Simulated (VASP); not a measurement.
Data:

```xyz
4
Lattice="1.2712 -2.2018 0.0000 1.2712 2.2018 0.0000 0.0000 0.0000 4.2050" Properties=species:S:1:pos:R:3 pbc="T T T"
B      1.2712    -0.7339     2.1036
B      1.2712     0.7339     0.0010
N      1.2712    -0.7339     3.6783
N      1.2712     0.7339     1.5758
```

Method: PBEsol GGA, VASP's PBE PAW potentials (set 64) (plane waves; VASP). Numerical set-up: 600 eV cut-off, 18×18×8 Γ-centred mesh, Gaussian smearing of 0.050 eV, potentials B N.

Each row applies one change to this cell, which was relaxed at other settings and keeps the small stress of the first row; at a fixed cut-off the stress holds a Pulay part, so it need not integrate to ΔE exactly. Stress is in GPa, positive when the cell is compressed; gaps are those on the k-mesh, and 0.00 means metallic.

```json
[
 {"change": "none", "ΔE (meV/atom)": "0.0", "σxx": "-0.31", "σyy": "-0.31", "σzz": "-0.23", "largest shear component, with its sign (GPa)": "0.00", "gap (eV)": "4.95"},
 {"change": "isotropic strain of +0.5 % with the ions relaxed", "ΔE (meV/atom)": "1.5", "σxx": "-5.91", "σyy": "-5.91", "σzz": "-5.93", "largest shear component, with its sign (GPa)": "0.00", "gap (eV)": "4.98"},
 {"change": "isotropic strain of -0.5 % with the ions relaxed", "ΔE (meV/atom)": "1.8", "σxx": "5.62", "σyy": "5.62", "σzz": "5.84", "largest shear component, with its sign (GPa)": "0.00", "gap (eV)": "4.92"},
 {"change": "isotropic strain of +1.0 % with the ions relaxed", "ΔE (meV/atom)": "6.0", "σxx": "-11.19", "σyy": "-11.19", "σzz": "-11.26", "largest shear component, with its sign (GPa)": "0.00", "gap (eV)": "5.01"},
 {"change": "isotropic strain of -1.0 % with the ions relaxed", "ΔE (meV/atom)": "…", "σxx": "…", "σyy": "…", "σzz": "…", "largest shear component, with its sign (GPa)": "…", "gap (eV)": "…"},
 {"change": "isotropic strain of +1.5 % with the ions relaxed", "ΔE (meV/atom)": "…", "σxx": "…", "σyy": "…", "σzz": "…", "largest shear component, with its sign (GPa)": "…", "gap (eV)": "…"},
 {"change": "isotropic strain of -1.5 % with the ions relaxed", "ΔE (meV/atom)": "15.4", "σxx": "18.59", "σyy": "18.59", "σzz": "19.13", "largest shear component, with its sign (GPa)": "0.00", "gap (eV)": "4.85"},
 {"change": "isotropic strain of +2.0 % with the ions relaxed", "ΔE (meV/atom)": "23.8", "σxx": "-20.82", "σyy": "-20.82", "σzz": "-20.99", "largest shear component, with its sign (GPa)": "0.00", "gap (eV)": "5.07"},
 {"change": "isotropic strain of -2.0 % with the ions relaxed", "ΔE (meV/atom)": "27.6", "σxx": "25.66", "σyy": "25.66", "σzz": "26.40", "largest shear component, with its sign (GPa)": "0.00", "gap (eV)": "4.81"},
 {"change": "isotropic strain of +2.5 % with the ions relaxed", "ΔE (meV/atom)": "36.9", "σxx": "-25.21", "σyy": "-25.21", "σzz": "-25.39", "largest shear component, with its sign (GPa)": "0.00", "gap (eV)": "5.10"},
 {"change": "isotropic strain of -2.5 % with the ions relaxed", "ΔE (meV/atom)": "43.5", "σxx": "33.14", "σyy": "33.14", "σzz": "34.11", "largest shear component, with its sign (GPa)": "0.00", "gap (eV)": "4.77"},
 {"change": "isotropic strain of +3.0 % with the ions relaxed", "ΔE (meV/atom)": "52.5", "σxx": "-29.34", "σyy": "-29.34", "σzz": "-29.51", "largest shear component, with its sign (GPa)": "0.00", "gap (eV)": "5.12"},
 {"change": "isotropic strain of -3.0 % with the ions relaxed", "ΔE (meV/atom)": "63.3", "σxx": "41.05", "σyy": "41.05", "σzz": "42.28", "largest shear component, with its sign (GPa)": "0.00", "gap (eV)": "4.73"}
]
```

Q: Fill in the missing entries.

A: 
- isotropic strain of +1.5 % with the ions relaxed, ΔE (meV/atom): 13.5
- isotropic strain of +1.5 % with the ions relaxed, σxx: -16.15
- isotropic strain of +1.5 % with the ions relaxed, σyy: -16.15
- isotropic strain of +1.5 % with the ions relaxed, σzz: -16.28
- isotropic strain of +1.5 % with the ions relaxed, largest shear component, with its sign (GPa): 0.00
- isotropic strain of +1.5 % with the ions relaxed, gap (eV): 5.04
- isotropic strain of -1.0 % with the ions relaxed, ΔE (meV/atom): 6.8
- isotropic strain of -1.0 % with the ions relaxed, σxx: 11.92
- isotropic strain of -1.0 % with the ions relaxed, σyy: 11.92
- isotropic strain of -1.0 % with the ions relaxed, σzz: 12.28
- isotropic strain of -1.0 % with the ions relaxed, largest shear component, with its sign (GPa): 0.00
- isotropic strain of -1.0 % with the ions relaxed, gap (eV): 4.88

Failed runs are left out, and for metals the shear rows, which the mesh's noise covers.

The compound is BN in the wurtzite structure, a metastable high-pressure form.
